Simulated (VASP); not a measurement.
# Rh in VASP: single point with PBE+D3(BJ)

Aim: the single point of Rh with PBE+D3(BJ).

Program: VASP 6.6.1. These are calculated values, not measurements. Logs are shortened: lines on timing, memory, paths and dates and some standing lists are left out, and cuts for length are marked.

### 1 The cell of the first run

The cell holds a slab with vacuum, 16 atoms: a = 5.374 Å, b = 5.374 Å, c = 25.290 Å, α = 90.00°, β = 90.00°, γ = 60.00°.

### 2 Single point, PBE+D3(BJ)

INCAR reads:

```
ALGO     = Normal         # electronic algorithm
DIPOL    = 0.5 0.5 0.485
EDIFF    = 1E-6           # SCF threshold, eV
ENCUT    = 520            # plane-wave cutoff, eV
GGA      = PE             # functional
IDIPOL   = 3            
ISIF     = 2              # what is computed and relaxed
ISMEAR   = -1             # smearing method
IVDW     = 12             # dispersion correction
LASPH    = T              # aspherical terms in the spheres
LCHARG   = F              # write CHGCAR
LDIPOL   = T            
LREAL    = Auto         
LWAVE    = F              # write WAVECAR
NBANDS   = 134            # bands
NELM     = 100            # most SCF steps
PREC     = Accurate       # precision mode
SIGMA    = 0.1            # smearing width, eV
```

KPOINTS reads:

```
k-points
0
Gamma
  7 7 1
```

POSCAR reads:

```
Rh
1.0
    5.3740115370      0.0000000000      0.0000000000
    2.6870057685      4.6540305112      0.0000000000
    0.0000000000      0.0000000000     25.2897684761
Rh
16
Direct
    0.0000000000      0.0000000000      0.3558751441
    0.1666666667      0.1666666667      0.4426268684
    0.3334248242      0.3334248242      0.5280354955
   -0.0025471637     -0.0025471637      0.6145759014
    0.0000000000      0.5000000000      0.3558751441
    0.1666666667      0.6666666667      0.4426268684
    0.3334248242      0.8331503516      0.5280354955
   -0.0025471637      0.5050943274      0.6145759014
    0.5000000000      0.0000000000      0.3558751441
    0.6666666667      0.1666666667      0.4426268684
    0.8331503516      0.3334248242      0.5280354955
    0.5050943274     -0.0025471637      0.6145759014
    0.5000000000      0.5000000000      0.3558751441
    0.6666666667      0.6666666667      0.4426268684
    0.8333333333      0.8333333333      0.5276198958
    0.5000000000      0.5000000000      0.6140197172
```

Potentials or basis: VASP PAW PBE potentials, release 64 (Rh_pv).

The run is started by

```sh
$ cat potpaw_PBE.64/Rh_pv/POTCAR > POTCAR
$ mpirun -np 1 vasp_std > vasp.out
```

OUTCAR:

```text
EDIFF = 1E-6
   ENCUT = 520
   GGA = PE
   ISIF = 2
   ISMEAR = -1
   IVDW = 12
   LASPH = T
   LREAL = Auto
   NELM = 100
   PREC = Accurate
 IVDW          = 12

 ion  position               nearest neighbor table
   1  0.000  0.000  0.356-   6 2.69  10 2.69   2 2.69   5 2.69   5 2.69  13 2.69  13 2.69   9 2.69
                             9 2.69
   2  0.167  0.167  0.443-   3 2.66   7 2.66  11 2.66   5 2.69   9 2.69   1 2.69   6 2.69   6 2.69
                            14 2.69  14 2.69  10 2.69  10 2.69
   3  0.333  0.333  0.528-   6 2.66  10 2.66   2 2.66  16 2.67   7 2.69  11 2.69  15 2.69  15 2.69
                             7 2.69  11 2.69  12 2.69   8 2.69
   4  0.997  0.997  0.615-   8 2.65  12 2.65  15 2.68  16 2.69  16 2.69  11 2.69   7 2.69   8 2.73
                            12 2.73
   5  0.000  0.500  0.356-   2 2.69  14 2.69   6 2.69   1 2.69   1 2.69   9 2.69   9 2.69  13 2.69
                            13 2.69
   6  0.167  0.667  0.443-  15 2.65   7 2.66   3 2.66   1 2.69  13 2.69   5 2.69   2 2.69   2 2.69
                            10 2.69  10 2.69  14 2.69  14 2.69
   7  0.333  0.833  0.528-   6 2.66  14 2.66   2 2.66  16 2.67   3 2.69  11 2.69  15 2.69  15 2.69
                            11 2.69   3 2.69  12 2.69   4 2.69
   8  0.997  0.505  0.615-   4 2.65  12 2.65  15 2.68  16 2.69  16 2.69  11 2.69   3 2.69  12 2.73
                             4 2.73
   9  0.500  0.000  0.356-  14 2.69   2 2.69  10 2.69  13 2.69   5 2.69  13 2.69   5 2.69   1 2.69
                             1 2.69
  10  0.667  0.167  0.443-  15 2.65  11 2.66   3 2.66  13 2.69   1 2.69   9 2.69  14 2.69   6 2.69
                            14 2.69   6 2.69   2 2.69   2 2.69
  11  0.833  0.333  0.528-  10 2.66  14 2.66   2 2.66  16 2.67   7 2.69   3 2.69  15 2.69  15 2.69
                             7 2.69   3 2.69   4 2.69   8 2.69
  12  0.505  0.997  0.615-   8 2.65   4 2.65  15 2.68  16 2.69  16 2.69   3 2.69   7 2.69   8 2.73
                             4 2.73
  13  0.500  0.500  0.356-  10 2.69   6 2.69  14 2.69   9 2.69   1 2.69   9 2.69   1 2.69   5 2.69
                             5 2.69
  14  0.667  0.667  0.443-  15 2.65  11 2.66   7 2.66   9 2.69   5 2.69  13 2.69  10 2.69   2 2.69
                            10 2.69   2 2.69   6 2.69   6 2.69
  15  0.833  0.833  0.528-  14 2.65  10 2.65   6 2.65   8 2.68  12 2.68   4 2.68  11 2.69   7 2.69
                             3 2.69   3 2.69  11 2.69   7 2.69
  16  0.500  0.500  0.614-   7 2.67   3 2.67  11 2.67   4 2.69  12 2.69  12 2.69   4 2.69   8 2.69
                             8 2.69

  LATTYP: Found a hexagonal cell.
 ALAT       =     5.3740115369
 C/A-ratio  =     4.7059386275

  Lattice vectors:

 A1 = (  -2.6870057685,  -4.6540305112,   0.0000000000)
 A2 = (   5.3740115370,   0.0000000000,   0.0000000000)
 A3 = (   0.0000000000,   0.0000000000,  25.2897684761)

Analysis of symmetry for initial positions (statically):
=====================================================================
 Subroutine PRICEL returns:
 Original cell was already a primitive cell.

 Routine SETGRP: Setting up the symmetry group for a
 hexagonal supercell.

 Subroutine GETGRP returns: Found  6 space group operations
 (whereof  2 operations were pure point group operations)
 out of a pool of 24 trial point group operations.

The static configuration has the point symmetry C_1h.
 The point group associated with its full space group is C_3v.

Analysis of symmetry for dynamics (positions and initial velocities):
=====================================================================
 Subroutine PRICEL returns:
 Original cell was already a primitive cell.

 Routine SETGRP: Setting up the symmetry group for a
 hexagonal supercell.

 Subroutine GETGRP returns: Found  6 space group operations
 (whereof  2 operations were pure point group operations)
 out of a pool of 24 trial point group operations.

The dynamic configuration has the point symmetry C_1h.
 The point group associated with its full space group is C_3v.

 Subroutine INISYM returns: Found  6 space group operations
 (whereof  2 operations are pure point group operations),
 and found     1 'primitive' translations

----------------------------------------------------------------------------------------

                                     Primitive cell

  volume of cell :     632.5177

  direct lattice vectors                    reciprocal lattice vectors
     5.374011537  0.000000000  0.000000000     0.186080732 -0.107433761  0.000000000
     2.687005769  4.654030511  0.000000000     0.000000000  0.214867521  0.000000000
     0.000000000  0.000000000 25.289768476     0.000000000  0.000000000  0.039541683

[... 55 lines left out ...]
  Length of vectors
     0.030695360  0.030695360  0.039541683

  Shift w.r.t. Gamma in fractional coordinates (k-lattice)
     0.000000000  0.000000000  0.000000000

 Subroutine IBZKPT returns following result:
 ===========================================

 Found      8 irreducible k-points:

 Following reciprocal coordinates:
            Coordinates               Weight
  0.000000  0.000000  0.000000      1.000000
  0.142857  0.000000  0.000000      6.000000
  0.285714  0.000000  0.000000      6.000000
  0.428571 -0.000000  0.000000      6.000000
  0.285714  0.142857  0.000000      6.000000
  0.428571  0.142857  0.000000     12.000000
 -0.428571  0.142857  0.000000      6.000000
 -0.428571  0.285714  0.000000      6.000000
   k-points           NKPTS =      8   k-points in BZ     NKDIM =      8   number of bands    NBANDS=    134
   number of dos      NEDOS =    301   number of ions     NIONS =     16
   total plane-waves  NPLWV = 307200
   dimension x,y,z NGX =    40 NGY =   40 NGZ =  192
   dimension x,y,z NGXF=    80 NGYF=   80 NGZF=  384
   ions per type =              16
   NGX,Y,Z   is equivalent  to a cutoff of  12.37, 12.37, 12.62 a.u.
   NGXF,Y,Z  is equivalent  to a cutoff of  24.75, 24.75, 25.24 a.u.
 SYSTEM =  unknown system
   PREC   = accura    normal or accurate (medium, high low for compatibility)
   ISTART =      0    job   : 0-new  1-cont  2-samecut
   ICHARG =      2    charge: 1-file 2-atom 10-const
   ISPIN  =      1    spin polarized calculation?
   LNONCOLLINEAR =      F non collinear calculations
   LSORBIT =      F    spin-orbit coupling
   LASPH  =      T    aspherical Exc in radial PAW
   ENCUT  =  520.0 eV  38.22 Ry    6.18 a.u.   9.99  9.99 47.02*2*pi/ulx,y,z
   NELM   =    100;   NELMIN=  2; NELMDL= -5     # of ELM steps
   EDIFF  = 0.1E-05   stopping-criterion for ELM
   LREAL  =      T    real-space projection
   EDIFFG = 0.1E-04   stopping-criterion for IOM
   NSW    =      0    number of steps for IOM
   IBRION =     -1    ionic relax: 0-MD 1-quasi-New 2-CG
   NFREE  =      0    steps in history (QN), initial steepest desc. (CG)
   ISIF   =      2    stress and relaxation
   ISYM   =      2    0-nonsym 1-usesym 2-fastsym
   POTIM  = 0.5000    time-step for ionic-motion
   TEBEG  =    0.0;   TEEND  =   0.0 temperature during run
   PSTRESS=    0.0 pullay stress
   NELECT =     240.0000    total number of electrons
   NUPDOWN=      -1.0000    fix difference up-down
   EMIN   =  10.00;   EMAX   =-10.00  energy-range for DOS
   EFERMI =   0.00;   METHOD = LEGACY
   ISMEAR =    -1;   SIGMA  =   0.10  broadening in eV -4-tet -1-fermi 0-gaus
   EFERMI_NEDOS =   21; number of points for ismear=-14 and -15
   IALGO  =     38    algorithm
   IMIX   =      4    mixing-type and parameters
     AMIX     =   0.40;   BMIX     =  1.00
     AMIX_MAG =   1.60;   BMIX_MAG =  1.00
  volume/ion in A,a.u.               =      39.53       266.78
  Fermi-wavevector in a.u.,A,eV,Ry     =   1.185189  2.239683 19.111743  1.404673
  Thomas-Fermi vector in A             =   2.321388
   LORBIT       =      0    0 simple, 1 ext, 2 COOP (PROOUT), +10 PAW based schemes
   GGA     = PE    functional components
   LHFCALC =     F    Hartree Fock is set to
   AEXX    =    0.0000 exact exchange contribution
   IVDW    =    12    specifies the selected vdW correction
   LEPSILON=     F    determine dielectric tensor
   LRPA    =     F    only Hartree local field effects (RPA)
 non-spin polarized calculation
  energy-cutoff  :      520.00
  volume of cell :      632.52
 maximum number of plane-waves:     17062
   NGX = 19   NGY = 19   NGZ = 95

 dipolmoment           0.000000      0.000000      0.000182 electrons x Angstroem

 number of electron     239.9999986 magnetization

 dipolmoment           0.000000      0.000000     -0.000435 electrons x Angstroem

 Free energy of the ion-electron system (eV)
  ---------------------------------------------------
  ext. energy  EPLUGINS =         0.00000000
  ---------------------------------------------------
  free energy    TOTEN  =      -110.21068680 eV

  energy without entropy =     -109.38300708  energy(sigma->0) =     -109.79684694

 E-fermi :   0.7737     XC(G=0):  -5.6146

 val. band max:        0.7603858210   @ k =  -0.4286   0.2857   0.0000
 cond. band min:       0.7760635209   @ k =   0.2857   0.0000   0.0000
 fundamental gap:      0.0156776999
 Fermi energy:         0.7737026978

 k-point     1 :       0.0000    0.0000    0.0000
  band No.  band energies     occupation
      1     -46.3535      2.00000
      2     -46.3531      2.00000
      3     -46.3531      2.00000
      4     -46.3270      2.00000
      5     -46.3178      2.00000
      6     -46.3130      2.00000
[... 1069 lines left out ...]
    131       1.3584      0.00576
    132       1.3760      0.00484
 [bands above 132 left out]

------------------------ aborting loop because EDIFF is reached ----------------------------------------

 vacuum level on the upper side and lower side of the slab       (xc-potential included)        -0.116        -0.113

 Edisp (eV)   -7.71179

 E8    (eV) :    -3.5899

  FORCE on cell =-STRESS in cart. coord.  units (eV):
  Direction    XX          YY          ZZ          XY          YZ          ZX
  --------------------------------------------------------------------------------------
  -------------------------------------------------------------------------------------
  Total      -9.07366    -9.07366    -2.79978     0.00000     0.00000     0.00000
  in kB     -22.98371   -22.98371    -7.09189     0.00000     0.00000     0.00000
  external pressure =      -17.69 kB  Pullay stress =        0.00 kB

 VOLUME and BASIS-vectors are now :
 -----------------------------------------------------------------------------
  energy-cutoff  :      520.00
  volume of cell :      632.52
      direct lattice vectors                 reciprocal lattice vectors
     5.374011537  0.000000000  0.000000000     0.186080732 -0.107433761  0.000000000
     2.687005769  4.654030511  0.000000000     0.000000000  0.214867521  0.000000000
     0.000000000  0.000000000 25.289768476     0.000000000  0.000000000  0.039541683

 POSITION                                       TOTAL-FORCE (eV/Angst)
 -----------------------------------------------------------------------------------
      0.00000      0.00000      9.00000        -0.005939     -0.003429      0.174618
      1.34350      0.77567     11.19393        -0.000000      0.000000     -0.142831
      2.68774      1.55177     13.35390        -0.036741     -0.021212      0.105348
      8.04048      4.64218     15.54248         0.292288      0.168752     -0.161336
      1.34350      2.32702      9.00000        -0.000000      0.006858      0.174618
      2.68701      3.10269     11.19393         0.012983     -0.007496     -0.172245
[... 8 lines left out ...]
      6.71751      3.87836     13.34339        -0.000000      0.000000      0.151214
      4.03051      2.32702     15.52842        -0.000000      0.000000     -0.006560
 -----------------------------------------------------------------------------------
    total drift:                               -0.000001     -0.000001     -0.005621

  FREE ENERGIE OF THE ION-ELECTRON SYSTEM (eV)
  ---------------------------------------------------
  free  energy   TOTEN  =      -117.9224786020 eV

  energy  without entropy=     -117.0947988825  energy(sigma->0) =     -117.50863874

 vacuum level on the upper side and lower side of the slab         5.862         5.865
```

It took 18 min on 1 thread of Intel Xeon 6975P-C (Granite Rapids), shared host; peak memory 0.84 GiB.

What came out:

```yaml
Free_energy: -117.9225 eV
Largest_force: 0.374 eV/Å
Band_gap_on_the_k_mesh: zero (bands 120 and 121 overlap by 0.86 eV)
Dispersion_energy_per_atom: -0.482 eV
```

Forces on the atoms (eV/Å):
```
Rh  -0.006 -0.003  0.175
Rh   0.000  0.000 -0.143
Rh  -0.037 -0.021  0.105
Rh   0.292  0.169 -0.161
Rh   0.000  0.007  0.175
Rh   0.013 -0.007 -0.172
Rh   0.000  0.042  0.105
Rh   0.000 -0.338 -0.161
Rh   0.006 -0.003  0.175
Rh   0.000  0.015 -0.172
Rh   0.037 -0.021  0.105
Rh  -0.292  0.169 -0.161
Rh   0.000  0.000  0.159
Rh  -0.013 -0.007 -0.172
Rh   0.000  0.000  0.151
Rh   0.000  0.000 -0.007
```

Levels at points of the mesh, in eV from the Fermi level:
| k point | band 118 | band 119 | band 120 | band 121 | band 122 | band 123 |
| --- | --- | --- | --- | --- | --- | --- |
| (0.00, 0.00, 0.00) | 0.38 | 0.49 | 0.49 | 0.57 | 0.57 | 0.57 |
